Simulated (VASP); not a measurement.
```xyz
2
Lattice="0.0000 3.3269 3.3269 3.3269 0.0000 3.3269 3.3269 3.3269 0.0000" Properties=species:S:1:pos:R:3 pbc="T T T"
Sn     0.0000     0.0000     0.0000
Sn     1.6634     1.6634     1.6634
```

These are PBE GGA, VASP's PBE PAW potentials (set 64) (plane waves; VASP) values and carry that method's errors. Settings: 520 eV cut-off, Gaussian smearing of 0.050 eV, potentials Sn_d, no spin-orbit coupling (which would split the threefold level at Γ).

Q: Give the energies of bands 12 to 17 at the high-symmetry points, in eV from the Fermi level.

A: 
| band | Γ | X | U | L | W |
|---|---|---|---|---|---|
| 12 | -1.00 | -7.13 | -6.67 | -5.89 | -7.08 |
| 13 | 0.23 | -2.08 | -2.90 | -0.86 | -2.60 |
| 14 | 0.23 | -2.08 | -1.76 | -0.86 | -2.60 |
| 15 | 0.23 | 1.04 | 1.28 | 0.00 | 3.35 |
| 16 | 2.29 | 1.04 | 3.39 | 3.34 | 3.35 |
| 17 | 2.29 | 7.40 | 5.59 | 3.34 | 4.15 |

It has no gap at this level: it comes out as a metal or semimetal.

The compound is Sn in the diamond structure, grey tin, stable below 13 °C. It was relaxed first, which changed the volume by +8 %.
